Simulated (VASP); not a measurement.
These are PBE GGA, VASP's PBE PAW potentials (set 64) (plane waves; VASP) inputs and setup counts.

Input for VASP

**INCAR**
```
SYSTEM  =  PtSe2
PREC  =  Accurate; ENCUT  =  400; LREAL  =  .FALSE.
LASPH  =  .TRUE.
EDIFF  =  1E-6; NELM  =  100; ALGO  =  Normal
LMAXMIX  =  6
ISMEAR  =  0; SIGMA  =  0.05
GGA  =  PE
ISIF  =  2
LWAVE  =  .FALSE.; LCHARG  =  .FALSE.
```

File KPOINTS:
```
kpoints
0
Gamma
 5 5 4
0 0 0
```

**POSCAR**
```
PtSe2
5.080
  0.3671259843  -0.6358809055   0.0000000000
  0.3671259843   0.6358809055   0.0000000000
  0.0000000000   0.0000000000   1.0000000000
Pt Se
1 2
Cart
  0.0000000000   0.0000000000   0.0000000000
  0.3671259843   0.2119607258   0.2550000000
  0.3671259843  -0.2119607258   0.7450000000
```

POTCAR, in this order: Pt Se (PBE.64 set). Program: vasp_std.

### Question
What will the output report for the number of irreducible k-points (NKPTS), number of bands (NBANDS), largest plane-wave count, number of space-group operations, FFT grid (NGX, NGY, NGZ)?

### Answer

- number of irreducible k-points (NKPTS): 17
- number of bands (NBANDS): 15
- largest plane-wave count: 1122
- number of space-group operations: 12
- FFT grid (NGX, NGY, NGZ): 24 × 24 × 36

The compound is PtSe2 in the 1T layered structure. The cell was not relaxed at this level. The k-mesh is coarse (spacing up to 0.39 per Å, 2π included), which matters for energies and bands but not for these setup counts, which follow from the input.
